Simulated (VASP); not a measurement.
## Ca$_{2}$Si (space group Fm-3m): computed properties

Calculation: r2SCAN meta-GGA, VASP's PBE PAW potentials (set 64) (plane waves; VASP 6.6.1).

- space group: Fm-3m (225)
- cell: a = b = c = 7.1673 Å, α = β = γ = 90.00°
- volume per atom: 30.68 Å^3/atom
- band gap (over mesh and band path): 0.78 eV
- smallest direct gap (over mesh and band path): 0.78 eV
- Hill bulk modulus: 392 kbar
- Hill shear modulus: 274 kbar
- Poisson's ratio: 0.217
- band-edge character: indirect, U to X
- density: 1.95 g/cm³
- optical Γ-point spectrum: 194 (×3), 227 (×3) cm⁻¹
- C11: 88.9 GPa
- C12: 14.4 GPa
- C44: 22.2 GPa

Ca₂Si is taken in the cubic space group Fm-3m (No. 225), Pearson symbol cF12. Cell: a = 7.1673 Å, b = 7.1673 Å, c = 7.1673 Å, α = 90.00°, β = 90.00°, γ = 90.00°. Ca on 8c sees 4 Si at 3.104 Å (tetrahedral). Si on 4a has 8 Ca at 3.104 Å (cubic). (Neighbours: up to the widest gap in distance over summed covalent radii, below 1.35, at either atom; cation-cation and far metal-metal contacts left out.)
(The calculation used a cell of 3 atoms; values per cell refer to that cell.)

The structure comes from a computed database's Ca2Si entry (Fm-3m); how it stands against other phases isn't given here. It was relaxed first. Symmetry was kept, so distortions that lower it aren't found.
